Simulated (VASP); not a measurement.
```
MnSb
1.0
    0.00000     3.21007     3.21007
    3.21007     0.00000     3.21007
    3.21007     3.21007     0.00000
Mn Sb
1 1
Direct
  0.00000   0.00000   0.00000
  0.25000   0.25000   0.25000
```
Starting moments (μB, in the order of the record's atoms Mn Sb): 4.0 0.0.

Method: r2SCAN meta-GGA, VASP's PBE PAW potentials (set 64) (plane waves; VASP). Settings: 400 eV cut-off, 9×9×9 Γ-centred mesh, first-order Methfessel-Paxton smearing of 0.10 eV, potentials Mn_pv Sb.

Energy and stress use the plane-wave basis of the starting cell. The moments were started parallel, and other spin orders were not tried in this run.

Question: The ions, cell shape and volume are relaxed. Predict the relaxed structure.

Answer: 
```
MnSb
1.0
    0.00000     3.09854     3.09854
    3.09854     0.00000     3.09854
    3.09854     3.09854     0.00000
Mn Sb
1 1
Cartesian
  0.00000   0.00000   0.00000
  1.54927   1.54927   1.54927
```
Space group F-43m (216), at a tolerance of 0.03 Å. The cell ends with 4.00 μB, on the sites 4.12 -0.28 μB.

Question: How do energy and volume change from the first to the last step?

Answer: The energy (σ→0) changes by -45.1 meV/atom and the volume by -10.1 %, in 3 ionic steps.

The structure was generated: MnSb was put into the zinc blende type (F-43m), which need not be its known phase. This run relaxes it. Symmetry was kept, so distortions that lower it aren't found.
